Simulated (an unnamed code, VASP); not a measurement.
**Ta (Ta(110) film of 2 layers): VASP beside the unnamed code**

Wanted: the spread between two codes on one cell, functional and k mesh. Of the first pair: The structure shown is the start of the unnamed-code relaxation below; VASP solves that cell, so the two are compared at the walk's first step.

Calculated with the unnamed code; plane waves, with VASP 6.6.1 beside it; PBE.

### Step 1. The structure

The cell holds 2 atoms: 2 Ta. Its edges and angles: a = 2.867 Å, b = 2.867 Å, c = 28.481 Å, α = 90.0°, β = 90.0°, γ = 70.5°. It derives from Ta. Vacuum lies along c. The height across the vacuum is the one that the program set for its solve, not the one typed.

As a file:

```cif
data_structure
_symmetry_space_group_name_H-M 'P 1'
_symmetry_Int_Tables_number 1
_cell_length_a 2.8665
_cell_length_b 2.8665
_cell_length_c 28.4810
_cell_angle_alpha 90.000
_cell_angle_beta 90.000
_cell_angle_gamma 70.529
_cell_volume 220.65
loop_
_atom_site_label
_atom_site_type_symbol
_atom_site_fract_x
_atom_site_fract_y
_atom_site_fract_z
_atom_site_occupancy
Ta1 Ta 0.00000 0.00000 0.19311 1
Ta2 Ta 0.50000 0.50000 0.27529 1
```

### Step 2. The unnamed code: relaxation, PBE

The unnamed code runs on its PAW soft_1 files.

The two programs are compared at the cell with which this relaxation starts, whose forces are those of its first step.

Input file input.yaml:

```yaml
crystal:
  lattice:
    - [1.655, 2.34052, 0.0]
    - [-1.655, 2.34052, 0.0]
    - [0.0, 0.0, 13.34052]
  atoms:
    - { symbol: Ta, position: [0.0, 0.0, 0.41227768] }
    - { symbol: Ta, position: [0.5, 0.5, 0.58772232] }
  periodic: [true, true, false]
kpoints:
  mp_grid: { grid: [8, 8, 1] }
hamiltonian:
  xc: pbe
  pseudopotentials: { kind: paw, paw: { folder: soft_1 } }
scf:
  occupations: { method: gaussian, width: 0.1 }
output:
  forces: true
  stress: true
  eigenvalues: true
relax:
  adjacent_minimum: "off"
  f_tol: 0.05
  max_steps: 80
  cell: { stress_2d_tol: 0.02 }
```

Launch:

```
dft run input.yaml --threads 8 --pin off --max-ram 20480MiB --backend cpu --events-out ev --progress --plain --runs-dir out
```

Numbers of over 12 decimals in the logs are rounded to 6 here.

Output:

```text
Warning: crystal.periodic: the lattice vector that does not repeat stood 0.000° off the slab's normal, 13.341 Å along it as the deck builds it. The run solves the slab on a vector along the normal, 28.481 Å long, with every atom where it was (on the deck's vector they left 11.00 Å outside them, and the widest stretch free of ions among them is 2.34 Å). A fractional position that the run reports is one of the run's ce [...]
The last accepted step is kept in <dir> (removed where the run ends without a failure and the disk answers)
crystal.periodic: the lattice vector that does not repeat stood 0.000° off the slab's normal, 13.341 Å along it as the deck builds it. The run solves the slab on a vector along the normal, 28.481 Å long, with every atom where it was (on the deck's vector they left 11.00 Å outside them, and the widest stretch free of ions among them is 2.34 Å). A fractional position that the run reports is one of the run's cell, which [...]
Engine: dft, aarch64-unknown-linux-gnu
Pseudopotentials: kind: paw
Pseudopotential: Ta, paw, valence charge 13, recommended cutoff 420 eV (normal), soft_1/Ta.paw
Functional definition: PBE
  parameter kappa = 0.804
  parameter beta = 0.066725
  exchange = pbe_x(kappa = kappa, mu = beta*pi^2/3)
  correlation = pbe_c(beta = beta)
Crystal: 2 atoms, lattice volume = 220.646 Å³
Basis set: ecut = 420 eV, 4329 PW (Γ), exchange–correlation on 40×40×384 points (8 copies of the dense FFT grid, shifted against one another)
Bands: 17, of which v1, the nominal top of the filled ones, is band 13 counted from 1 (12 counted from 0)
Symmetry: 8 space group operations
Space group: Cmme (ITA 67), of the structure as read, at distance tolerance 6.0e-5 Å
k-points: 21 of 64
Non-local potential: Ta, projectors of the file, l = 0: 3, l = 1: 2, l = 2: 2, l = 3: 1
PAW form: soft (Blöchl's): semilocal exchange-correlation on the pseudo side does not see the compensation charge
PAW one-centre angular grid: Ta, 590 points (default); XC on 64 Gauss nodes
Initial density: superposition of atomic densities (neutral atoms: chi_scale 0, normalization atom)
Initial wavefunctions: pseudopotential atomic-orbital guess
Functional: x = pbe(κ = 0.804, μ = 0.219515), c = pbe(β = 0.066725)
SCF iter   1: F=—  HF=-19865.362594 eV  |F-HF|=—  |Δ(HF+E_count)|=         —  Δρ=2.57e-2  dr2=6.84e0  ethr=3.10e-3  ⟨swp⟩=11.2  Hψ=2876  notcnv=0
preconditioner: auto → LDOS  [metal: Δε(μ)=0.023 eV  Ē_g=4.341 eV  σ=0.100 eV  W_gap=0.13  n_scr=16 (ndim 8)  ℏωp=7.9 eV  f_vac=0.734  D(μ)=4.90/eV (n_scr^D=18)  β→1.0]
SCF iter   2: F=—  HF=-19864.091925 eV  |F-HF|=—  |Δ(HF+E_count)|=    1.27e0  Δρ=1.72e-2  dr2=1.70e0  ethr=3.10e-3  ⟨swp⟩=4.4  Hψ=1105  notcnv=0  defer=4
SCF iter   3: F=—  HF=-19864.055505 eV  |F-HF|=—  |Δ(HF+E_count)|=   3.64e-2  Δρ=5.24e-3  dr2=2.22e-1  ethr=3.10e-3  ⟨swp⟩=3.8  Hψ=964  notcnv=0  defer=4
SCF iter   4: F=—  HF=-19864.035941 eV  |F-HF|=—  |Δ(HF+E_count)|=   1.96e-2  Δρ=1.65e-3  dr2=1.40e-2  ethr=8.55e-4  ⟨swp⟩=3.4  Hψ=722  notcnv=0  defer=3
[...]
SCF 7 converged in 6 iterations: F = -19864.247081 eV  dr2 = 7.67e-9
relax step   7: F+E_penalty+E_count = -19864.24708087 eV  Δ(F+E_penalty+E_count) = -1.258e-3 eV  max|allowed force component| = 5.088e-2 eV/Å  Δτ_max = 0.0004 Å  P = +0.023 N/m  Ω = 206.683 Å³  energy of the carried Pulay correction = +4.675e-4 eV  fix = [c, alpha, beta]  reactions: c +0.000 N/m  (6 SCF iters, dr2 threshold 2.00e-7 eV, accepted)
[...]
relax step   8: F+E_penalty+E_count = -19864.24856364 eV  Δ(F+E_penalty+E_count) = -1.483e-3 eV  max|allowed force component| = 1.112e-2 eV/Å  Δτ_max = 0.0029 Å  P = -0.107 N/m  Ω = 206.656 Å³  energy of the carried Pulay correction = +4.684e-4 eV  fix = [c, alpha, beta]  reactions: c -0.000 N/m  (5 SCF iters, dr2 threshold 2.00e-7 eV, accepted)
[...]
relax step   9: F+E_penalty+E_count = -19864.24875131 eV  Δ(F+E_penalty+E_count) = -1.877e-4 eV  max|allowed force component| = 2.840e-3 eV/Å  Δτ_max = 0.0004 Å  P = +0.016 N/m  Ω = 206.505 Å³  energy of the carried Pulay correction = +4.736e-4 eV  fix = [c, alpha, beta]  reactions: c +0.000 N/m  (4 SCF iters, dr2 threshold 1.17e-7 eV, accepted)
[...]
relax step  10: F+E_penalty+E_count = -19864.24875278 eV  Δ(F+E_penalty+E_count) = -1.474e-6 eV  max|allowed force component| = 1.873e-4 eV/Å  Δτ_max = 0.0001 Å  P = -0.001 N/m  Ω = 206.525 Å³  energy of the carried Pulay correction = +4.729e-4 eV  fix = [c, alpha, beta]  reactions: c -0.000 N/m  (4 SCF iters, dr2 threshold 1.62e-9 eV, accepted)
[...]
relax step  11: F+E_penalty+E_count = -19864.24840640 eV  Δ(F+E_penalty+E_count) = +3.464e-4 eV  max|allowed force component| = 3.452e-4 eV/Å  Δτ_max = 0.0000 Å  P = -0.003 N/m  Ω = 206.525 Å³  fix = [c, alpha, beta]  reactions: c -0.000 N/m  stress off target by 7.79e-3 N/m on what of the cell is left free  SCF on the basis re-selected at this cell (its energy is not comparable with the rows above)  (6 SCF iters)
basis re-selected at this cell: Δ(F+E_penalty+E_count) = +3.464e-4 eV, ΔP = -0.002 N/m vs the last step (what re-selecting the basis moved, of the pressure what is left beyond the Pulay correction that the steps carried, after the strain that the cell walked since its last selection, with what the two solves' SCF thresholds leave and, on support functions, any second-order correction that the steps lacked; it is no m [...]
SCF converged after 6 iterations
Free energy (F): -19864.248406 eV
Harris-Foulkes:  -19864.248406 eV  (|F-HF|=6.18e-11)
Internal energy: -19864.240341 eV  (E = F + TS)
E sigma→0 (E₀):  -19864.244373 eV
Entropy (-TS):   -0.008066 eV (-4.033 meV/atom)
Fermi energy:    -4.637303 eV
--- Per-component energies (eV) ---
  E_band       = -820.666331
  E_kinetic    = 787.545451
  E_local      = -49285.471605  (includes V_loc(G=0)·N_el)
  E_nonlocal   = -21.743361
  E_hartree    = 24185.010672
  E_xc         = -640.996486
  E_vxc        = -465.234317  (∫ρ·V_xc dr)
  E_paw        = -16609.115068  (= ΣΔE_a)
  E_vpaw       = -205.784155  (= ΣTr[D̂ρ^β])
  E_aug_tail   = 0.000190  (compensation charges beyond the density's cutoff)
  E_ewald      = 21720.529866
  E_smearing   = -0.008066  (= −TS)
  E_closure    = 0.000000  (closes the sum)
  Σ components = -19864.248406   (vs F -19864.248406, Δ=0.00e0)
--- Forces (eV/Å), atoms counted from 1 ---
  atom   1  Ta     0.00000000     0.00000000    -0.00034519
  atom   2  Ta    -0.00000000     0.00000000     0.00034519
  max |Σ_I F_I| component: 0.00e0 eV/Å
--- 2D stress c σ (N/m, compression-positive) ---
        0.001353      -0.000000       0.000000
       -0.000000      -0.007785       0.000000
        0.000000       0.000000      -0.000000
  P = ½ c Tr σ = -0.0032 N/m
--- Band table (eV; the first three rows and the last of 21) ---
  k-point 0: bands = [... 9 lower, -9.8321, -7.0534, -5.7698, -5.5447, -4.8345, -3.8125, -2.6842, -0.9577]
  k-point 1: bands = [... 9 lower, -9.2949, -6.7697, -5.6520, -5.5597, -4.5059, -4.3214, -2.6602, -1.3435]
  k-point 2: bands = [... 9 lower, -8.3534, -6.2408, -5.6181, -5.3992, -5.3015, -3.2224, -2.4265, -1.5550]
  k-point 20: bands = [... 9 lower, -8.6487, -7.8532, -5.8366, -4.0088, -2.0527, -1.6093, -1.3666, -0.5078]
--- Relaxed structure (10 steps of the walk, 9 accepted, 1 SCFs on fresh bases) ---
  F+E_penalty+E_count = -19864.24840640 eV   max|allowed force component| = 3.452e-4 eV/Å   (the final SCF, on the basis selected at the relaxed cell)
  cell:  # Å, volume = 206.5254 Å³
    - [1.685073, 2.151636, 0]
    - [-1.685073, 2.151636, 0]
    - [0, 0, 28.481045]
  atoms:
    - { symbol: Ta, position: [4.899826939255652e-19, 4.899826939255652e-19, 0.194562] }
    - { symbol: Ta, position: [0.5, 0.5, 0.273838] }
```

Wall time 8 s (8 threads of Arm Neoverse V2, shared host); peak memory 0.6 GiB.

### Step 3. VASP: single point, PBE, start cell, pair 1

The same cell, functional, mesh and smearing now go to VASP, with its own data sets.

Lines of VASP's logs that name or quote its potential files are left out.

Input file INCAR:

```
SYSTEM = Ta
PREC = Accurate
ENCUT = 400
EDIFF = 1E-06
NELM = 120
ISMEAR = 0
SIGMA = 0.1
LREAL = .FALSE.
ALGO = Normal
GGA = PE
NBANDS = 17
LASPH = .TRUE.
LORBIT = 11
LWAVE = .FALSE.
LCHARG = .FALSE.
ISIF = 2
LDIPOL = .TRUE.
IDIPOL = 3
DIPOL = 0.5 0.5 0.234
LVHAR = .TRUE.
GGA_COMPAT = .FALSE.
NELMDL = -8
KPAR = 2
```

Input file POSCAR:

```
Ta
1.0
    1.6550000000      2.3405200000      0.0000000000
   -1.6550000000      2.3405200000      0.0000000000
    0.0000000000      0.0000000000     28.4810450000
Ta
2
Direct
    0.0000000000      0.0000000000      0.1931108567
    0.5000000000      0.5000000000      0.2752890914
```

Input file KPOINTS:

```
Automatic mesh
0
Gamma
8 8 1
0 0 0
```

Potentials, in the order of the species: Ta_pv (PBE family, release 64).

Launch:

```
mpirun -np 2 vasp_std
```

Output:

```text
[banner, memory and clock lines left out]
running    2 mpi-ranks, on    1 nodes
 distrk:  each k-point on    1 cores,    2 groups
 distr:  one band on    1 cores,    1 groups

 POSCAR found type information on POSCAR Ta
 POSCAR found :  1 types and       2 ions
 LDA part: xc-table for (Slater+PW92), standard interpolation
 POSCAR, INCAR and KPOINTS ok, starting setup
 FFT: planning ... GRIDC
 FFT: planning ... GRID_SOFT
 FFT: planning ... GRID
 WAVECAR not read
 entering main loop
       N       E                     dE             d eps       ncg     rms          rms(c)
DAV:   1     0.953747744596E+02    0.95375E+02   -0.10810E+04   938   0.799E+02
DAV:   2    -0.178543867966E+02   -0.11323E+03   -0.11189E+03  1050   0.204E+02
DAV:   3    -0.227730265112E+02   -0.49186E+01   -0.48334E+01   935   0.387E+01
DAV:   4    -0.228461130098E+02   -0.73086E-01   -0.72703E-01  1033   0.509E+00
DAV:   5    -0.228485620473E+02   -0.24490E-02   -0.24474E-02  1074   0.703E-01
DAV:   6    -0.228485995049E+02   -0.37458E-04   -0.37443E-04  1075   0.653E-02
DAV:   7    -0.228486008637E+02   -0.13588E-05   -0.13591E-05  1031   0.948E-03
DAV:   8    -0.228486009108E+02   -0.47081E-07   -0.46812E-07   883   0.154E-03    0.155E+01
DAV:   9    -0.214238360940E+02    0.14248E+01   -0.42150E+00   794   0.121E+01    0.702E+00
DAV:  10    -0.212109610405E+02    0.21288E+00   -0.80827E-01   865   0.667E+00    0.800E-01
DAV:  11    -0.212067446871E+02    0.42164E-02   -0.27515E-02   989   0.123E+00    0.381E-01
DAV:  12    -0.212048415050E+02    0.19032E-02   -0.70318E-03   996   0.440E-01    0.115E-01
DAV:  13    -0.212048208980E+02    0.20607E-04   -0.61705E-04   924   0.120E-01    0.574E-02
DAV:  14    -0.212047605719E+02    0.60326E-04   -0.36919E-04   985   0.907E-02    0.236E-02
[...]
DAV:  18    -0.212052678847E+02   -0.54165E-04   -0.54260E-06   829   0.736E-03    0.270E-03
DAV:  19    -0.212052939781E+02   -0.26093E-04   -0.82703E-07   727   0.416E-03    0.978E-04
DAV:  20    -0.212053158117E+02   -0.21834E-04   -0.16110E-06   716   0.292E-03    0.796E-04
DAV:  21    -0.212053313380E+02   -0.15526E-04   -0.89914E-07   687   0.374E-03    0.676E-04
DAV:  22    -0.212053374123E+02   -0.60743E-05   -0.34768E-07   588   0.228E-03    0.164E-04
DAV:  23    -0.212053385539E+02   -0.11416E-05   -0.24251E-08   487   0.776E-04    0.223E-04
DAV:  24    -0.212053398048E+02   -0.12509E-05   -0.53003E-08   493   0.662E-04    0.439E-05
DAV:  25    -0.212053399358E+02   -0.13102E-06   -0.30215E-09   416   0.230E-04
   1 F= -.21205340E+02 E0= -.21195389E+02  d E =-.199012E-01
```

OUTCAR, selected parts (step 3):

```text
ion  position               nearest neighbor table
   1  0.000  0.000  0.193-   2 2.87   2 2.87   2 3.31   2 3.31
   2  0.500  0.500  0.275-   1 2.87   1 2.87   1 3.31   1 3.31

  LATTYP: Found a base centered orthorhombic cell.
 ALAT       =     3.3100000000
 B/A-ratio  =     1.4142114804
 C/A-ratio  =     8.6045453172

 Subroutine GETGRP returns: Found  8 space group operations
 (whereof  4 operations were pure point group operations)

The static configuration has the point symmetry C_2v.
 The point group associated with its full space group is D_2h.

 Found     21 irreducible k-points:

   k-points           NKPTS =     21   k-points in BZ     NKDIM =     21   number of bands    NBANDS=     17

   dimension x,y,z NGX =    20 NGY =   20 NGZ =  192
   dimension x,y,z NGXF=    40 NGYF=   40 NGZF=  384

   ENCUT  =  400.0 eV  29.40 Ry    5.42 a.u.   4.67  4.67 46.45*2*pi/ulx,y,z

   NELECT =      22.0000    total number of electrons

 k-points in reciprocal lattice and weights: Automatic mesh
   0.00000000  0.00000000  0.00000000       0.016
   0.12500000  0.00000000  0.00000000       0.062
   0.25000000  0.00000000  0.00000000       0.062
   0.37500000  0.00000000  0.00000000       0.062
   0.50000000  0.00000000  0.00000000       0.031
   0.12500000  0.12500000  0.00000000       0.031
   0.25000000  0.12500000  0.00000000       0.062
   0.37500000  0.12500000  0.00000000       0.062
   0.50000000  0.12500000  0.00000000       0.062
[...]
-0.37500000  0.37500000  0.00000000       0.031
   0.50000000  0.50000000  0.00000000       0.016

 dipolmoment           0.000000      0.000000      0.000002 electrons x Angstroem

 average (electrostatic) potential at core
       1 -45.4666       2 -45.4666

 E-fermi :  -2.8599

 k-point     1 :       0.0000    0.0000    0.0000
  band No.  band energies     occupation
    ...
      8      -7.7361      2.00000
      9      -4.2251      2.00000
     10      -3.5015      2.00000
     11      -3.1224      1.99979
     12      -2.9955      1.94479
     13      -2.1705      0.00000
     14      -1.1324      0.00000
     15       0.2054      0.00000
     16       0.4764      0.00000
     17       0.8869      0.00000

 k-point     2 :       0.1250    0.0000    0.0000
  band No.  band energies     occupation
    ...
      7      -9.2591      2.00000
      8      -7.2293      2.00000
      9      -4.1596      2.00000
     10      -3.6213      2.00000
     11      -3.1880      2.00000
     12      -2.7014      0.02504
     13      -2.5486      0.00001
     14      -1.0210      0.00000
     15       0.0689      0.00000
     16       0.2126      0.00000
    ...

 k-point     3 :       0.2500    0.0000    0.0000
  band No.  band energies     occupation
    ...
      8      -6.2197      2.00000
      9      -4.1953      2.00000
     10      -3.6504      2.00000
     11      -3.5430      2.00000
     12      -3.4008      2.00000
     13      -1.4955      0.00000
     14      -0.6377      0.00000
     15       0.1537      0.00000
     16       0.4419      0.00000
     17       0.8849      0.00000

  Total       -3.7784583     -4.3885512     -2.3196820      0.0000000      0.0000000      0.0000000
  in kB      -27.4365150    -31.8665820    -16.8439044      0.0000000      0.0000000      0.0000000
  external PRESSURE =     -25.3823338 kB  Pullay stress =       0.0000000 kB

  energy-cutoff  :      400.00
  volume of cell :      220.65
      direct lattice vectors                 reciprocal lattice vectors
     1.655000000  2.340520000  0.000000000     0.302114804  0.213627741  0.000000000
    -1.655000000  2.340520000  0.000000000    -0.302114804  0.213627741  0.000000000
     0.000000000  0.000000000 28.481045000     0.000000000  0.000000000  0.035111071

 POSITION                                       TOTAL-FORCE (eV/Angst)
 -----------------------------------------------------------------------------------
      0.00000      0.00000      5.50000         0.000000      0.000000      0.982540
      0.00000      2.34052      7.84052         0.000000     -0.000000     -0.982540
 -----------------------------------------------------------------------------------
    total drift:                               -0.000000      0.000000      0.000067

  FREE ENERGIE OF THE ION-ELECTRON SYSTEM (eV)
  ---------------------------------------------------
  free  energy   TOTEN  =       -21.2053399358 eV

  energy  without entropy=      -21.1854387187  energy(sigma->0) =      -21.19538933

 vacuum level on the upper side and lower side of the slab         1.842         1.842

 total charge
# of ion       s       p       d       tot
------------------------------------------
    1        0.375   6.092   2.343   8.810
    2        0.375   6.092   2.343   8.810
--------------------------------------------------
tot          0.750  12.184   4.686  17.620

[... 3 further parts left out ...]
```

The run ends at a pressure of -2.54 GPa, with forces up to 0.98 eV/Å.

### Step 4. Side by side

Known differences besides the potentials themselves: the unnamed code cuts the interaction across the vacuum, VASP repeats the sheet with a dipole correction (LDIPOL); the data sets hold 26 valence electrons in the unnamed code (on its PAW soft_1 files) and 22 in VASP; the cutoff is 420 eV in the unnamed code and 400 eV in VASP. Total energies have different zeros and are not compared.

Forces (eV/Å; atoms numbered as in POSCAR):

```tsv
atom	unnamed code x, y, z	VASP x, y, z
Ta1	0.000, 0.000, 0.978	0.000, 0.000, 0.983
Ta2	0.000, 0.000, -0.978	0.000, 0.000, -0.983
```

The forces differ by 2.5 meV/Å r.m.s., which is 0.4 % of the r.m.s. force of 0.567 eV/Å (both taken over all components). Where the cell holds vacuum, a pressure given here is an average over it and none of the material.

### Step 5. The unnamed code: relaxation, PBE

This run makes the geometry at which the two programs are then compared.

The structure compared here is the end of the unnamed-code relaxation.

This is the run of step 2 again, met here at its other cell.

### Step 6. VASP: single point, PBE, relaxed cell, pair 2

The same cell, functional, mesh and smearing now go to VASP, with its own data sets.

INCAR is that of step 3.

Input file POSCAR:

```
Ta
1.0
    1.6850733997      2.1516359970      0.0000000000
   -1.6850733997      2.1516359970      0.0000000000
    0.0000000000      0.0000000000     28.4810454576
Ta
2
Direct
    0.0000000000      0.0000000000      0.1945615720
    0.5000000000      0.5000000000      0.2738383686
```

KPOINTS is that of step 3.

Launch:

```
mpirun -np 2 vasp_std
```

Output:

```text
[... set-up lines as in an earlier step ...]
 entering main loop
       N       E                     dE             d eps       ncg     rms          rms(c)
DAV:   1     0.103712204968E+03    0.10371E+03   -0.11031E+04   938   0.811E+02
DAV:   2    -0.178360195658E+02   -0.12155E+03   -0.12001E+03  1020   0.214E+02
DAV:   3    -0.230675751600E+02   -0.52316E+01   -0.51551E+01   934   0.412E+01
DAV:   4    -0.231348176371E+02   -0.67242E-01   -0.67072E-01   979   0.522E+00
[...]
DAV:  22    -0.214138942259E+02   -0.11222E-04   -0.54791E-07   638   0.256E-03    0.738E-04
DAV:  23    -0.214138977460E+02   -0.35201E-05   -0.22389E-07   591   0.320E-03    0.415E-04
DAV:  24    -0.214138986079E+02   -0.86191E-06   -0.28260E-08   516   0.104E-03
   1 F= -.21413899E+02 E0= -.21409848E+02  d E =-.810220E-02
```

From OUTCAR (step 6):

```text
  Total        0.0264610      0.0294819     -0.0115094      0.0000000      0.0000000      0.0000000
  in kB        0.2052785      0.2287136     -0.0892875      0.0000000      0.0000000      0.0000000
  external PRESSURE =       0.1149016 kB  Pullay stress =       0.0000000 kB

 POSITION                                       TOTAL-FORCE (eV/Angst)
 -----------------------------------------------------------------------------------
      0.00000      0.00000      5.54132         0.000000      0.000000     -0.005325
      0.00000      2.15164      7.79920         0.000000     -0.000000      0.005325
 -----------------------------------------------------------------------------------
    total drift:                               -0.000000     -0.000000      0.000082

  FREE ENERGIE OF THE ION-ELECTRON SYSTEM (eV)
  ---------------------------------------------------
  free  energy   TOTEN  =       -21.4138986079 eV

  energy  without entropy=      -21.4057964032  energy(sigma->0) =      -21.40984751

[... 1 part as in an earlier step ...]

[... 2 further parts left out ...]
[key lines of the parts left out:]
E-fermi :  -2.7161
```

The run ends at a pressure of 0.01 GPa, with forces up to 0.0053 eV/Å.

(Part 1 of 2 ends here.)

[Lines on the potential files, build, host, timing and source positions are cut from VASP's logs without a mark.]

[Logs are printed without paths, hosts, clocks, repeated set-up lines and the standing remarks that a program may print on its own settings, such as how far it seeks lower states.]

[Hosts, paths, dates, database ids (printed as entryN), source tags and the programs' standing remarks are cut or masked in the printed files.]

[VASP runs that did not converge can be left out without a line of their own.]
